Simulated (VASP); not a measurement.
Computed with PBE GGA, VASP's PBE PAW potentials (set 64) (plane waves; VASP).

Input for VASP

### INCAR
```
SYSTEM = Cu3Au
PREC = Accurate
ENCUT = 400
EDIFF = 1E-6
NELM = 100
ALGO = Conjugate
LREAL = .FALSE.
LASPH = .TRUE.
ISMEAR = 1
SIGMA = 0.1
GGA = PE
LMAXMIX = 6
LWAVE = .FALSE.
LCHARG = .FALSE.
ISIF = 2
```

### KPOINTS
```
Automatic mesh
0
Gamma
7 7 7
0 0 0
```

**POSCAR**
```
Cu3Au
1
    3.8250000000     0.0000000000     0.0000000000
    0.0000000000     3.8250000000     0.0000000000
    0.0000000000     0.0000000000     3.8250000000
Cu Au
3 1
Direct
  0.0000000000   0.5000000000   0.5000000000
  0.5000000000   0.0000000000   0.5000000000
  0.5000000000   0.5000000000   0.0000000000
  0.0000000000   0.0000000000   0.0000000000
```

POTCAR, in this order: Cu Au (PBE.64 set). Program: vasp_std.

What will the output report for the number of irreducible k-points (NKPTS), number of bands (NBANDS), largest plane-wave count, number of space-group operations, FFT grid (NGX, NGY, NGZ)?

```json
{
 "number of irreducible k-points (NKPTS)": "20",
 "number of bands (NBANDS)": "26",
 "largest_plane_wave_count": "1028",
 "number_of_space_group_operations": "48",
 "FFT grid (NGX, NGY, NGZ)": "28 × 28 × 28"
}
```

The compound is Cu3Au in the L1_2 structure. The cell was not relaxed at this level. The run is one of a series of settings (ALGO = Conjugate against the base run), some of them coarse on purpose.
